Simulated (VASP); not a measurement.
OSZICAR of a VASP run on C:

OSZICAR:
```
       N       E                     dE             d eps       ncg     rms          rms(c)
DAV:   1     0.731393361695E+03    0.73139E+03   -0.11579E+05  1088   0.156E+03
DAV:   2    -0.447433496183E+03   -0.11788E+04   -0.11389E+04  1368   0.293E+02
DAV:   3    -0.504129993273E+03   -0.56696E+02   -0.56291E+02  1296   0.635E+01
DAV:   4    -0.505362669924E+03   -0.12327E+01   -0.12285E+01  1368   0.949E+00
DAV:   5    -0.505390611371E+03   -0.27941E-01   -0.27911E-01  1320   0.143E+00    0.272E+01
DAV:   6    -0.494142696469E+03    0.11248E+02   -0.80647E+00  1224   0.713E+00    0.163E+01
DAV:   7    -0.490367555172E+03    0.37751E+01   -0.97986E+00  1208   0.803E+00    0.341E+00
DAV:   8    -0.490399011760E+03   -0.31457E-01   -0.22858E-01  1296   0.122E+00    0.179E-01
DAV:   9    -0.490400186629E+03   -0.11749E-02   -0.38796E-03  1368   0.181E-01    0.776E-02
DAV:  10    -0.490400694175E+03   -0.50755E-03   -0.41669E-04  1296   0.680E-02    0.197E-02
DAV:  11    -0.490400689341E+03    0.48342E-05   -0.27341E-05  1320   0.155E-02    0.278E-03
DAV:  12    -0.490400690432E+03   -0.10908E-05   -0.56339E-07  1272   0.239E-03    0.129E-03
DAV:  13    -0.490400690368E+03    0.63355E-07   -0.72913E-08   856   0.772E-04
   1 F= -.49040069E+03 E0= -.49040069E+03  d E =-.134506E-12
 Found     1 degrees of freedom:
       N       E                     dE             d eps       ncg     rms          rms(c)
DAV:   1    -0.490395607365E+03    0.50831E-02   -0.50733E-01  2360   0.215E+00    0.125E-01
DAV:   2    -0.490396192987E+03   -0.58562E-03   -0.77352E-03  2696   0.244E-01    0.811E-02
DAV:   3    -0.490396110229E+03    0.82758E-04   -0.34167E-04  2608   0.602E-02    0.355E-02
DAV:   4    -0.490396108643E+03    0.15852E-05   -0.86840E-05  2648   0.262E-02    0.142E-02
DAV:   5    -0.490396108696E+03   -0.52376E-07   -0.62115E-06  2648   0.766E-03    0.488E-03
DAV:   6    -0.490396108557E+03    0.13908E-06   -0.16383E-06  2712   0.407E-03    0.156E-03
DAV:   7    -0.490396108576E+03   -0.19150E-07   -0.19837E-07  1832   0.124E-03
   2 F= -.49039611E+03 E0= -.49039611E+03  d E =-.298615E-11
       N       E                     dE             d eps       ncg     rms          rms(c)
DAV:   1    -0.490394714463E+03    0.13941E-02   -0.16547E+00  2240   0.370E+00    0.250E-01
DAV:   2    -0.490396411300E+03   -0.16968E-02   -0.25279E-02  2688   0.437E-01    0.158E-01
DAV:   3    -0.490396102884E+03    0.30842E-03   -0.15453E-03  2608   0.126E-01    0.569E-02
DAV:   4    -0.490396108585E+03   -0.57013E-05   -0.32859E-04  2624   0.493E-02    0.289E-02
DAV:   5    -0.490396109286E+03   -0.70076E-06   -0.30179E-05  2656   0.158E-02    0.884E-03
DAV:   6    -0.490396108477E+03    0.80871E-06   -0.65083E-06  2656   0.791E-03    0.364E-03
DAV:   7    -0.490396108584E+03   -0.10714E-06   -0.68048E-07  2536   0.217E-03    0.890E-04
DAV:   8    -0.490396108584E+03    0.74579E-10   -0.34640E-08  1568   0.628E-04
   3 F= -.49039611E+03 E0= -.49039611E+03  d E =-.409504E-11
```

Which electronic solver shows in the log?

It is blocked Davidson (ALGO = Normal, or the opening steps of other solvers). The INCAR had ALGO = Normal.

Can the final energy be trusted as converged?

Self-consistency was reached. It stopped with EDIFF = 1E-7, NELM = 100 (PBE GGA, plane waves, VASP's PBE PAW potentials (set 64)).

The cell is a 54-atom supercell of diamond, stretched (volume scaled by 1.04). This is a finite-difference phonon run: the first energy is for the undisplaced cell, and the last two are for cells with one atom displaced.
